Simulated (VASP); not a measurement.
# A VASP 6.6.1 single-point calculation on RbCdF$_{3}$

INCAR

```
LREAL = Auto
ENCUT = 520
NBANDS = 29
LASPH = .TRUE.
ISMEAR = -1
LCHARG = .FALSE.
NSW = 0
IBRION = -1
LWAVE = .FALSE.
ISIF = 2
PREC = Accurate
SIGMA = 0.02
EDIFF = 1E-7
NELM = 57
GGA = PE
```

KPOINTS

```
KPOINTS created by Atomic Simulation Environment
0
Gamma
6 6 6
0 0 0
```

POSCAR

```
Rb Cd F
 1.0000000000000000
     4.1938613730999998    0.0000000000000000    0.0000000000000000
     0.0000000000000000    4.1938613730999998    0.0000000000000000
     0.0000000000000000    0.0000000000000000    4.1938613730999998
 Rb  Cd  F
   1   1   3
Cartesian
  0.0000000000000000  0.0000000000000000  0.0000000000000000
  2.0969306865499999  2.0969306865499999  2.0969306865499999
  2.0969306865499999  2.0969306865499999  0.0000000000000000
  2.0969306865499999  0.0000000000000000  2.0969306865499999
  0.0000000000000000  2.0969306865499999  2.0969306865499999
```

The recommended PBE PAW datasets give the neutral cell 42 valence electrons.

Command

```
mpirun -np 1 vasp_std
```

Problem. How does this run end, and what does it give?

Solution. It converged. Results: gap between bands v and c on the k mesh 3.31 eV; least direct gap on the k mesh 5.86 eV; pressure 19.8 GPa. Band v is the last that the valence electrons fill when counted band by band, and c is the next.

OSZICAR

```
N       E                     dE             d eps       ncg     rms          rms(c)
DAV:   1     0.318942401300E+03    0.31894E+03   -0.23637E+04  1160   0.144E+03
DAV:   2    -0.409490634929E+01   -0.32304E+03   -0.31432E+03  1310   0.358E+02
DAV:   3    -0.206081197381E+02   -0.16513E+02   -0.16446E+02  1403   0.864E+01
DAV:   4    -0.209258486577E+02   -0.31773E+00   -0.31736E+00  1674   0.100E+01
DAV:   5    -0.209280195582E+02   -0.21709E-02   -0.21708E-02  1374   0.715E-01    0.172E+01
DAV:   6    -0.183751722783E+02    0.25528E+01   -0.78487E+00  1524   0.339E+01    0.126E+01
DAV:   7    -0.184297451980E+02   -0.54573E-01   -0.12064E+00  1248   0.814E+00    0.752E+00
DAV:   8    -0.184291167928E+02    0.62841E-03   -0.21576E-01  1245   0.379E+00    0.861E-01
DAV:   9    -0.184144575186E+02    0.14659E-01   -0.61995E-02  1397   0.252E+00    0.136E-01
DAV:  10    -0.184154434535E+02   -0.98593E-03   -0.48885E-03  1215   0.546E-01    0.116E-01
DAV:  11    -0.184155384335E+02   -0.94980E-04   -0.16916E-04  1459   0.917E-02    0.220E-02
DAV:  12    -0.184155456983E+02   -0.72648E-05   -0.12736E-05  1430   0.361E-02    0.253E-02
DAV:  13    -0.184155490881E+02   -0.33898E-05   -0.56323E-06  1264   0.192E-02    0.882E-03
DAV:  14    -0.184155490304E+02    0.57619E-07   -0.58164E-07  1408   0.940E-03
   1 F= -.18415549E+02 E0= -.18415549E+02  d E =-.280677E-10
```

On sound settings PBE gives a gap of 3.31 eV on its mesh and a pressure of 19.7 GPa for the intended cell.

The VASP run behind this (5 atoms in its input) needed 37 s on one MPI rank of Intel Xeon Platinum 8488C. The host was shared, so the time is rough.
